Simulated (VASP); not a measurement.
A convergence study with VASP on ZrB$_{2}$ (AlB2 type): a few settings are varied, all else stays as given below, so the limit is that of these other settings. The cell's lengths are 1 % over those of the tabulated start and one atom is moved, so it is off equilibrium.

```
CELL_PARAMETERS angstrom
      1.60085    -2.77275     0.00000
      1.60085     2.77275     0.00000
      0.00000     0.00000     3.56530
ATOMIC_POSITIONS crystal
  Zr 0.00000 0.00000 0.00000
  B  0.33333 0.66667 0.50000
  B  0.68559 0.35226 0.50000
```

The numbers are results of PBE GGA, VASP's PBE PAW potentials (set 64) (plane waves; VASP 6.6.1), not measurements. The last row used: 900 eV cut-off, 9×9×8 Γ-centred mesh, first-order Methfessel-Paxton smearing of 0.10 eV, potentials Zr_sv B_h.

Energies of different potentials or hybrids have different zeros.

```tsv
setting	E (eV/atom)	pressure (GPa)	largest force (eV/Å)	plane waves
ENCUT = 300, POTCAR Zr_sv B	-8.3003	-6.95	0.818	384
ENCUT = 400, POTCAR Zr_sv B	-8.3089	-5.47	0.825	600
ENCUT = 520, POTCAR Zr_sv B	-8.3093	-5.39	0.824	866
ENCUT = 700, POTCAR Zr_sv B	-8.3103	-5.34	0.824	1343
ENCUT = 900, POTCAR Zr_sv B	-8.3104	-5.32	0.824	1965
ENCUT = 300, POTCAR Zr_sv B_s	-8.3017	-5.72	0.825	384
ENCUT = 400, POTCAR Zr_sv B_s	-8.3059	-5.49	0.827	600
ENCUT = 520, POTCAR Zr_sv B_s	-8.3079	-5.32	0.826	866
ENCUT = 700, POTCAR Zr_sv B_s	-8.3083	-5.22	0.826	1343
ENCUT = 900, POTCAR Zr_sv B_s	-8.3083	-5.22	0.826	1965
ENCUT = 300, POTCAR Zr_sv B_h	-8.1301	-15.48	0.740	384
ENCUT = 400, POTCAR Zr_sv B_h	-8.2226	-11.26	0.900	600
ENCUT = 520, POTCAR Zr_sv B_h	-8.2768	-7.98	0.802	866
ENCUT = 700, POTCAR Zr_sv B_h	-8.3065	-5.93	0.828	1343
ENCUT = 900, POTCAR Zr_sv B_h	-8.3096	-5.41	0.821	1965
```

Left out are rungs that failed or repeat a setting and relaxations that didn't move; long series are thinned to 24 rows.

The compound is ZrB2 in the AlB2 type structure. The cell was not relaxed at this level, it is distorted from the ideal structure.
